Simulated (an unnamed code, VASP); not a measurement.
# RuIBr: VASP beside the unnamed code, part 2 of 2

Aim: how closely do two programs agree when they are given the same cell, functional and k mesh? The cell is taken from a series of runs on this material, whose earlier steps may have relaxed, scaled, displaced or heated it; both programs get it as it stands.

VASP 6.6.1 and the unnamed code.

So far: Set-up; VASP: single point, HSE06.

## 3. The unnamed code: single point, HSE06

Level of this step: the unnamed code beside VASP: Kohn-Sham DFT, plane waves, HSE06 (unnamed code).

The unnamed code runs on its default PAW (the set named soft_2) files.

The same cell, functional and mesh now go to the unnamed code, which takes its cutoff from its data sets.

input.yaml

```yaml
crystal:
  lattice:
    - [3.9048318682, 0.0, 0.0]
    - [-1.9524159341, 3.3816835953, 0.0]
    - [0.0, 0.0, 28.7]
  atoms:
    - { symbol: Ru, position: [0.0, 0.0, 0.4991747344] }
    - { symbol: Br, position: [0.3333333333, 0.6666666667, 0.547480583] }
    - { symbol: I, position: [0.6666666667, 0.3333333333, 0.452519417] }
  periodic: [true, true, false]
kpoints:
  mp_grid: { grid: [3, 3, 1] }
  band_path:
    path:
      - [0.0, 0.0, 0.0]
      - [0.5, 0.0, 0.0]
      - [0.3333333333, 0.3333333333, 0.0]
      - [0.2, 0.0, 0.0]
      - [0.25, 0.0, 0.0]
    npoints: 1
hamiltonian:
  xc: hse06
scf:
  occupations: { method: fixed }
  n_extra_bands: 5
  convergence: { dr2_threshold: 1.0e-10 }
output:
  eigenvalues: true
  write_density: true
  write_potential: true
  elf: true
  volumetric_format: npy
```

Run with:

```sh
dft run input.yaml --threads 8 --pin off --max-ram 13824MiB --backend cpu --events-out ev --progress --plain --runs-dir out
```

Numbers of over 12 decimals in the logs are rounded to 6 here.

The program printed:

```text
scf.n_extra_bands = 5 over 20 filled bands (N_el = 40.0): the run solves 25 bands
exact exchange: scf.exx.singularity resolves to wigner_seitz, which cuts the screened interaction at the faces of the exchange supercell's Wigner-Seitz cell, so that each pair interacts once, at the shortest of its separations (the periodic images that this leaves out come, for a point-like exchange hole, to about 0.001 eV on a filled level). The cut falls within the interaction's reach, and what an exchange supercel [...]
Engine: dft, aarch64-unknown-linux-gnu
Pseudopotentials: kind: paw
Pseudopotential: Ru, paw, valence charge 16, recommended cutoff 420 eV (normal), Ru.paw
Pseudopotential: Br, paw, valence charge 7, recommended cutoff 420 eV (normal), Br.paw
Pseudopotential: I, paw, valence charge 17, recommended cutoff 420 eV (normal), I.paw
Functional definition: HSE06
  parameter a = 0.25
  parameter omega = 0.11/bohr
  exchange = pbe_x - a*pbe_x_sr(omega) + a*exact_x_sr(omega)
  correlation = pbe_c
davidson cushion auto → on  (no smearing: the cushion is to keep the highest requested band from converging to the state above it; pin scf.eigensolver.cushion to override)
Crystal: 3 atoms, lattice volume = 378.981 Å³
Basis set: ecut = 420 eV, 7487 PW (Γ)
Bands: 25, of which v1, the nominal top of the filled ones, is band 20 counted from 1 (19 counted from 0)
Symmetry: 6 space group operations
Space group: P3m1 (ITA 156), of the structure as read, at distance tolerance 7.2e-5 Å
k-points: 3 of 9 (time reversal used)
Non-local potential: Ru, projectors of the file, l = 0: 3, l = 1: 2, l = 2: 2, l = 3: 1
Non-local potential: Br, projectors of the file, l = 0: 2, l = 1: 2, l = 2: 2
Non-local potential: I, projectors of the file, l = 0: 2, l = 1: 2, l = 2: 2, l = 3: 2
PAW form: soft (Blöchl's): semilocal exchange-correlation on the pseudo side does not see the compensation charge
PAW frozen core: Ru, regenerated for the run's functional, and the local potential with it (the file was generated under x = pbe(κ = 0.804, μ = 0.219515), c = pbe(β = 0.066725))
PAW frozen core: Br, regenerated for the run's functional, and the local potential with it (the file was generated under x = pbe(κ = 0.804, μ = 0.219515), c = pbe(β = 0.066725))
PAW frozen core: I, regenerated for the run's functional, and the local potential with it (the file was generated under x = pbe(κ = 0.804, μ = 0.219515), c = pbe(β = 0.066725))
PAW one-centre angular grid: Ru, 590 points (default); XC on 64 Gauss nodes
PAW one-centre angular grid: Br, 110 points (default); XC on 64 Gauss nodes
PAW one-centre angular grid: I, 590 points (default); XC on 96 Gauss nodes
Initial density: superposition of atomic densities (neutral atoms: chi_scale 0, normalization atom), corrected by the library's trained network
Initial wavefunctions: pseudopotential atomic-orbital guess
Functional: x = pbe(κ = 0.804, μ = 0.219515), c = pbe(β = 0.066725), warm-up for x = pbe(κ = 0.804, μ = 0.219515) + 0.25 (exact − pbe) at short range (hse, ω = 0.207870 Å⁻¹), c = pbe(β = 0.066725); HSE06 as pw.x's `hse` composes it (authors' and Libxc's form: `xc: wpbeh`)
SCF iter   1: F=—  HF=-16174.870169 eV  |F-HF|=—  |Δ(HF+E_count)|=         —  Δρ=2.11e-3  dr2=9.55e-3  ethr=1.77e-3  ⟨swp⟩=16.0  Hψ=412  notcnv=0
preconditioner: auto → none  [insulator: Δε(μ)=1.363 eV  Ē_g=8.810 eV  n_scr=34 (ndim 8)  ℏωp=8.9 eV  f_vac=0.772]
SCF iter   2: F=—  HF=-16174.871660 eV  |F-HF|=—  |Δ(HF+E_count)|=   1.49e-3  Δρ=8.93e-4  dr2=7.03e-3  ethr=2.39e-5  ⟨swp⟩=5.7  Hψ=258  notcnv=0
SCF iter   3: F=—  HF=-16174.872498 eV  |F-HF|=—  |Δ(HF+E_count)|=   8.38e-4  Δρ=9.44e-4  dr2=1.05e-2  ethr=1.76e-5  ⟨swp⟩=5.0  Hψ=227  notcnv=0
iter 4 solved again at ethr=1.40e-6 eV; its pass at ethr=1.76e-5 eV (dr2=5.61e-4 eV) is discarded
SCF iter   4: F=—  HF=-16174.871450 eV  |F-HF|=—  |Δ(HF+E_count)|=   1.05e-3  Δρ=2.58e-4  dr2=5.81e-4  ethr=1.40e-6  ⟨swp⟩=3.3  Hψ=373  notcnv=0
SCF iter   5: F=-16174.871634 eV  HF=-16174.871488 eV  |F-HF|=1.47e-4  |Δ(HF+E_count)|=   3.78e-5  Δρ=1.78e-4  dr2=5.65e-5  ethr=1.40e-6  ⟨swp⟩=4.3  Hψ=195  notcnv=0  defer=1
SCF 1 stopped early in 5 iterations: F = -16174.871634 eV  dr2 = 5.65e-5
  greatest PAW one-centre occupation: 0.999 electrons in one spin orbital (limit 2), on the I atom at site 2 (counted from 0), in its partial waves of l = 2
Initial density: handed on by an earlier stage of this run
Initial wavefunctions: those handed on with the density
Functional: x = pbe(κ = 0.804, μ = 0.219515) + 0.25 (exact − pbe) at short range (hse, ω = 0.207870 Å⁻¹), c = pbe(β = 0.066725); HSE06 as pw.x's `hse` composes it (authors' and Libxc's form: `xc: wpbeh`)
Exchange kernel: α = 0.2500, screened, ω = 0.2079 Å⁻¹, Wigner–Seitz truncation, v(0) = 981.9635 eV·Å³, q-mesh 3×3×1, nearest image of the exchange supercell L = 11.71 Å, pair-density grid 18×18×128, without the augmentation charges, whose exchange is taken in its separable form by FFT convolution over the k-point mesh (sized by the pseudopotential files, 24×24×192 at the most)
Frozen-core exchange: fock
SCF iter   1: F=—  HF=-16183.818157 eV  |F-HF|=—  |Δ(HF+E_count)|=         —  Δρ=5.58e-3  dr2=6.32e-2  ethr=1.41e-6  ⟨swp⟩=13.3  Hψ=433  notcnv=0
preconditioner: auto → none  [insulator: Δε(μ)=2.813 eV  Ē_g=10.263 eV  n_scr=34 (ndim 8)  ℏωp=8.9 eV  f_vac=0.773]
SCF iter   2: F=—  HF=-16183.820198 eV  |F-HF|=—  |Δ(HF+E_count)|=   2.04e-3  Δρ=3.44e-3  dr2=8.30e-2  ethr=1.41e-6  ⟨swp⟩=7.3  Hψ=359  notcnv=0
SCF iter   3: F=—  HF=-16183.806054 eV  |F-HF|=—  |Δ(HF+E_count)|=   1.41e-2  Δρ=2.18e-3  dr2=1.55e-2  ethr=1.41e-6  ⟨swp⟩=6.0  Hψ=331  notcnv=0  defer=3
SCF iter   4: F=—  HF=-16183.852292 eV  |F-HF|=—  |Δ(HF+E_count)|=   4.62e-2  Δρ=2.06e-3  dr2=1.43e-2  ethr=1.41e-6  ⟨swp⟩=6.3  Hψ=311  notcnv=0
[...]
SCF iter   9: F=-16183.851697 eV  HF=-16183.851698 eV  |F-HF|=5.64e-7  |Δ(HF+E_count)|=   1.49e-5  Δρ=2.47e-5  dr2=7.42e-6  ethr=1.79e-7  ⟨swp⟩=4.0  Hψ=192  notcnv=0
SCF 2 stopped early in 9 iterations: F = -16183.851697 eV  dr2 = 7.42e-6
  greatest PAW one-centre occupation: 0.999 electrons in one spin orbital (limit 2), on the Ru atom at site 0 (counted from 0), in its partial waves of l = 0
hybrid outer 1: dexx = +6.215e-2 eV, tail = 2.02e-4 eV
Exchange kernel: α = 0.2500, screened, ω = 0.2079 Å⁻¹, Wigner–Seitz truncation, v(0) = 981.9635 eV·Å³, q-mesh 3×3×1, nearest image of the exchange supercell L = 11.71 Å, pair-density grid 18×18×128, without the augmentation charges, whose exchange is taken in its separable form by FFT convolution over the k-point mesh (sized by the pseudopotential files, 24×24×192 at the most)
Frozen-core exchange: fock
SCF iter   1: F=—  HF=-16183.852355 eV  |F-HF|=—  |Δ(HF+E_count)|=         —  Δρ=8.03e-5  dr2=7.25e-6  ethr=2.52e-6  ⟨swp⟩=3.0  Hψ=187  notcnv=0
preconditioner: auto → none  [insulator: Δε(μ)=3.020 eV  Ē_g=10.352 eV  n_scr=34 (ndim 8)  ℏωp=8.9 eV  f_vac=0.774]
SCF iter   2: F=—  HF=-16183.852355 eV  |F-HF|=—  |Δ(HF+E_count)|=   4.65e-7  Δρ=2.06e-5  dr2=1.73e-6  ethr=1.36e-8  ⟨swp⟩=5.3  Hψ=248  notcnv=0
SCF iter   3: F=—  HF=-16183.852360 eV  |F-HF|=—  |Δ(HF+E_count)|=   5.07e-6  Δρ=2.32e-5  dr2=7.21e-7  ethr=1.40e-9  ⟨swp⟩=4.7  Hψ=259  notcnv=0  defer=2
iter 4 solved again at ethr=7.06e-11 eV; its pass at ethr=1.40e-9 eV (dr2=2.82e-8 eV) is discarded
SCF iter   4: F=—  HF=-16183.852360 eV  |F-HF|=—  |Δ(HF+E_count)|=   2.21e-7  Δρ=3.00e-6  dr2=2.07e-7  ethr=7.06e-11  ⟨swp⟩=4.3  Hψ=381  notcnv=0
SCF iter   5: F=—  HF=-16183.852360 eV  |F-HF|=—  |Δ(HF+E_count)|=   5.28e-7  Δρ=8.84e-6  dr2=1.41e-7  ethr=7.06e-11  ⟨swp⟩=5.3  Hψ=257  notcnv=0
SCF iter   6: F=—  HF=-16183.852360 eV  |F-HF|=—  |Δ(HF+E_count)|=   6.92e-8  Δρ=4.74e-6  dr2=3.15e-8  ethr=7.06e-11  ⟨swp⟩=4.0  Hψ=224  notcnv=0  defer=1
SCF iter   7: F=—  HF=-16183.852360 eV  |F-HF|=—  |Δ(HF+E_count)|=   3.07e-9  Δρ=3.68e-7  dr2=8.96e-10  ethr=6.60e-11  ⟨swp⟩=4.7  Hψ=214  notcnv=0
SCF iter   8: F=-16183.852360 eV  HF=-16183.852360 eV  |F-HF|=3.09e-11  |Δ(HF+E_count)|=  4.73e-10  Δρ=1.65e-7  dr2=9.37e-11  ethr=1.41e-12 (applied; sched 1.28e-12)  ⟨swp⟩=5.0  Hψ=229  notcnv=0  defer=1
SCF 3 converged in 8 iterations: F = -16183.852360 eV  dr2 = 9.37e-11
hybrid outer 2: dexx = +9.034e-6 eV, tail = 1.41e-7 eV, Δε = 4.37e-3 eV (about 1.44e-4 eV left of the loop's levels)
NSCF: frozen V_eff on 5 k-points
WARN: The output density's exchange-correlation potential varies sharply where the density is thin. Do not read a vacuum level from v_tot or v_xc, or from such a field of the output density. On a cell that repeats whose density bears no net charge and no dipole along the vacuum's axis use v_es (v_loc + v_h of the components); under efield.dipole_correction with no amplitude use v_es + v_field, which holds any externa [...]
hybrid SCF converged: 2 outer / 17 inner (+5 warm-up), last move |dexx| = 9.03e-6 eV, tail = 1.41e-7 eV
Stability not checked: this state was not tested for a lower state beside it, because the functional holds exact exchange (a hybrid, or Hartree-Fock), whose exchange loop this test does not read (fock_operator; see scf.lower_state_search)
Free energy (F): -16183.852361 eV
Frozen-core exchange: fock
Harris-Foulkes:  -16183.852361 eV  (|F-HF|=3.09e-11)
Internal energy: -16183.852361 eV  (E = F + TS)
E sigma→0 (E₀):  -16183.852361 eV
Fermi energy:    -6.069123 eV
--- Per-component energies (eV) ---
  E_band       = -1239.256849
  E_kinetic    = 838.068682
  E_local      = -68515.978724  (includes V_loc(G=0)·N_el)
  E_nonlocal   = 325.569448
  E_hartree    = 33659.303712
  E_xc         = -462.765663
  E_vxc        = -374.433066  (∫ρ·V_xc dr)
  E_exx        = -119.212224  (= α·E_x^exact, valence–valence)
  E_paw        = -10534.340214  (= ΣΔE_a)
  E_vpaw       = -592.666365  (= ΣTr[D̂ρ^β])
  E_aug_tail   = -0.000177  (compensation charges beyond the density's cutoff)
  E_ewald      = 28626.713913
  E_core_change = -1.211115  (= ΣΔE_core)
  E_smearing   = -0.000000  (= −TS)
  E_closure    = 0.000000  (closes the sum)
  Σ components = -16183.852361   (vs F -16183.852361, Δ=-5.46e-12)
--- Band table (eV) ---
  k-point 0: bands = [... 16 lower, -7.4602, -7.0094, -7.0094, -6.0691, -2.2356, -2.2356, -1.0642, -0.2666, ... 1 higher]
  k-point 1: bands = [... 16 lower, -8.0797, -6.7646, -6.3857, -6.0734, -2.9049, -2.4668, -0.0098, 0.8231, ... 1 higher]
  k-point 2: bands = [... 16 lower, -9.0474, -6.8733, -6.1726, -6.1572, -3.0505, -2.6342, 1.3257, 1.8284, ... 1 higher]
  the weakly bound empty levels are not read free of the cell's end (exact_exchange)
```

It took 33 s on 8 threads of Arm Neoverse V1, shared host; peak memory 1.2 GiB.

In the SCF lines HF is the Harris–Foulkes energy and dr2 the Hartree energy of the density residual, in eV; the loop may stop once dr2 is under the threshold and the program's other checks hold. Hψ counts applications of the Hamiltonian.

## 4. Differences

Known differences besides the potentials themselves: exact exchange at q = 0 is treated differently, which shows on coarse meshes; VASP keeps PBE cores, the unnamed code makes them for the functional; fixed occupations in the unnamed code, narrow Gaussian smearing in VASP; the unnamed code cuts the interaction across the vacuum, VASP repeats the sheet with a dipole correction (LDIPOL); the data sets hold 40 valence electrons in the unnamed code (on its default PAW (the set named soft_2) files) and 28 in VASP; the cutoff is 420 eV in the unnamed code and 400 eV in VASP; VASP takes a coarser grid for exact exchange (PRECFOCK = Fast). Total energies have different zeros and are not compared.

Compared:

```csv
quantity,unnamed code,VASP,difference
gap on the k mesh (eV),3.019,3.018,+0.001
```

A gap on the mesh is an upper bound, since the band edges may lie between its points. Where the cell holds vacuum, a pressure given here is an average over it and none of the material.

## 5. Summary of results

```yaml
difference_in_gap_on_the_k_mesh_single_point_hse06: 0.0011 eV
```

What this shows: The difference in gap on the k mesh is 0.0011 eV (single point, HSE06), within the 0.08 eV picked in this series as the mark of a large difference. The data sets hold unlike numbers of valence electrons (40 in the unnamed code and 28 in VASP), so part of the differences may come from the potentials. Such differences can come from data sets, numerical settings and the points named under the comparisons, not from the functional's error against experiment.

[Lines on the potential files, build, host, timing and source positions are cut from VASP's logs without a mark.]

[Logs are printed without paths, hosts, clocks, repeated set-up lines and the standing remarks that a program may print on its own settings, such as how far it seeks lower states.]

[Hosts, paths, dates, database ids (printed as entryN), source tags and the programs' standing remarks are cut or masked in the printed files.]

[VASP runs that did not converge can be left out without a line of their own.]
